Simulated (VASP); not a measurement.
Level of theory: PBE GGA, VASP's PBE PAW potentials (set 64) (plane waves; VASP 6.6.1).

Input for VASP

### KPOINTS
```
kpoints
0
G
6 6 6
0 0 0
```

**INCAR**
```
SYSTEM = SiRu
PREC = Accurate
ENCUT = 300
EDIFF = 1E-6
NELM = 100
ALGO = Normal
LREAL = .FALSE.
LASPH = .TRUE.
ISMEAR = -1
SIGMA = 0.02
GGA = PE
LMAXMIX = 4
LWAVE = .FALSE.
LCHARG = .FALSE.
ISIF = 2
```

### POSCAR
```
SiRu
1
    4.7025630000     0.0000000000     0.0000000000
    0.0000000000     4.7025630000     0.0000000000
    0.0000000000     0.0000000000     4.7025630000
Si Ru
4 4
Direct
  0.1624200000   0.3375800000   0.6624200000
  0.3375800000   0.6624200000   0.1624200000
  0.6624200000   0.1624200000   0.3375800000
  0.8375800000   0.8375800000   0.8375800000
  0.8705900000   0.6294100000   0.3705900000
  0.6294100000   0.3705900000   0.8705900000
  0.3705900000   0.8705900000   0.6294100000
  0.1294100000   0.1294100000   0.1294100000
```

POTCAR, in this order: Si Ru_pv (PBE.64 set). Program: vasp_std.

Output

File OSZICAR:
```
       N       E                     dE             d eps       ncg     rms          rms(c)
DAV:   1     0.515064290959E+03    0.51506E+03   -0.30862E+04  2432   0.113E+03
DAV:   2    -0.394117274618E+02   -0.55448E+03   -0.54062E+03  2294   0.382E+02
DAV:   3    -0.661441344403E+02   -0.26732E+02   -0.26192E+02  2492   0.774E+01
DAV:   4    -0.666717504376E+02   -0.52762E+00   -0.52637E+00  2440   0.100E+01
DAV:   5    -0.666832681596E+02   -0.11518E-01   -0.11513E-01  2654   0.144E+00    0.326E+01
DAV:   6    -0.641369447771E+02    0.25463E+01   -0.21263E+01  2343   0.261E+01    0.765E+00
DAV:   7    -0.637192753445E+02    0.41767E+00   -0.29283E+00  2338   0.938E+00    0.752E+00
DAV:   8    -0.636130846825E+02    0.10619E+00   -0.39341E-01  2271   0.346E+00    0.756E-01
DAV:   9    -0.636116230746E+02    0.14616E-02   -0.16808E-02  2569   0.629E-01    0.473E-01
DAV:  10    -0.636110746117E+02    0.54846E-03   -0.25956E-03  2346   0.322E-01    0.121E-01
DAV:  11    -0.636110508770E+02    0.23735E-04   -0.25143E-04  2391   0.865E-02    0.534E-02
DAV:  12    -0.636110503356E+02    0.54137E-06   -0.14875E-05  2229   0.214E-02    0.115E-02
DAV:  13    -0.636110472298E+02    0.31058E-05   -0.23737E-06  1500   0.902E-03    0.396E-03
DAV:  14    -0.636110468677E+02    0.36205E-06   -0.29721E-07  1209   0.287E-03
   1 F= -.63611047E+02 E0= -.63611006E+02  d E =-.822105E-04
```

File OUTCAR:
```
------------------------ aborting loop because EDIFF is reached ----------------------------------------
  FORCE on cell =-STRESS in cart. coord.  units (eV):
  Direction    XX          YY          ZZ          XY          YZ          ZX
  --------------------------------------------------------------------------------------
  Total        3.1205317      3.1205317      3.1205317      0.0000000      0.0000000      0.0000000
  in kB       48.0767738     48.0767738     48.0767738      0.0000000      0.0000000      0.0000000
  external PRESSURE =      48.0767738 kB  Pullay stress =       0.0000000 kB
  volume of cell :      103.99
      direct lattice vectors                 reciprocal lattice vectors
     4.702563000  0.000000000  0.000000000     0.212649995  0.000000000  0.000000000
     0.000000000  4.702563000  0.000000000     0.000000000  0.212649995  0.000000000
     0.000000000  0.000000000  4.702563000     0.000000000  0.000000000  0.212649995
 POSITION                                       TOTAL-FORCE (eV/Angst)
 -----------------------------------------------------------------------------------
      0.76379      1.58749      3.11507        -0.044907      0.044907     -0.044907
      1.58749      3.11507      0.76379         0.044907     -0.044907     -0.044907
      3.11507      0.76379      1.58749        -0.044907     -0.044907      0.044907
      3.93877      3.93877      3.93877         0.044907      0.044907      0.044907
      4.09400      2.95984      1.74272        -0.074057      0.074057     -0.074057
      2.95984      1.74272      4.09400         0.074057     -0.074057     -0.074057
      1.74272      4.09400      2.95984        -0.074057     -0.074057      0.074057
      0.60856      0.60856      0.60856         0.074057      0.074057      0.074057
 -----------------------------------------------------------------------------------
    total drift:                                0.000001      0.000001     -0.000000
  FREE ENERGIE OF THE ION-ELECTRON SYSTEM (eV)
  ---------------------------------------------------
  free  energy   TOTEN  =       -63.6110468677 eV

  energy  without entropy=      -63.6109646572  energy(sigma->0) =      -63.61100576
```
(Selected blocks of OUTCAR.)

**OUTCAR**
```
 val. band max:       12.3063647120   @ k =   0.1667   0.0000   0.0000

 cond. band min:      12.5767733477   @ k =  -0.1667   0.3333   0.0000


 Fermi energy:        12.4305287767

 k-point     1 :       0.0000    0.0000    0.0000
  band No.  band energies     occupation
      1     -30.6152      2.00000
      2     -30.6152      2.00000
      3     -30.6152      2.00000
      4     -30.4340      2.00000
      5     -30.4271      2.00000
      6     -30.4271      2.00000
      7     -30.4271      2.00000
      8     -30.2670      2.00000
      9     -30.2670      2.00000
     10     -30.2038      2.00000
     11     -30.2038      2.00000
     12     -30.2038      2.00000
     13      -0.1938      2.00000
     14       3.9582      2.00000
     15       3.9582      2.00000
     16       3.9582      2.00000
     17       6.9021      2.00000
     18       6.9021      2.00000
     19       6.9021      2.00000
     20       7.7225      2.00000
     21       7.8056      2.00000
     22       7.8056      2.00000
     23       7.8056      2.00000
     24       8.6289      2.00000
     25       8.6289      2.00000
     26       8.6289      2.00000
     27       8.6332      2.00000
     28       8.6332      2.00000
     29       9.9261      2.00000
     30       9.9261      2.00000
     31       9.9261      2.00000
     32      11.8505      2.00000
     33      11.8505      2.00000
     34      11.8505      2.00000
     35      12.0324      2.00000
     36      12.0324      2.00000
     37      13.3834      0.00000
     38      13.3834      0.00000
     39      13.3834      0.00000
     40      15.5191      0.00000
     41      15.5191      0.00000
     42      15.5191      0.00000
     43      16.8466      0.00000

 k-point     2 :       0.1667    0.0000    0.0000
  band No.  band energies     occupation
      1     -30.6369      2.00000
      2     -30.6198      2.00000
      3     -30.5831      2.00000
      4     -30.4578      2.00000
      5     -30.4474      2.00000
...
```

At this cut-off the stress carries a Pulay error, which pulls relaxed volumes low.

The structure comes from a computed database's SiRu entry; how it stands against other phases isn't given here. The cell was not relaxed at this level, and its volume differs by -5.9 % from the start's.
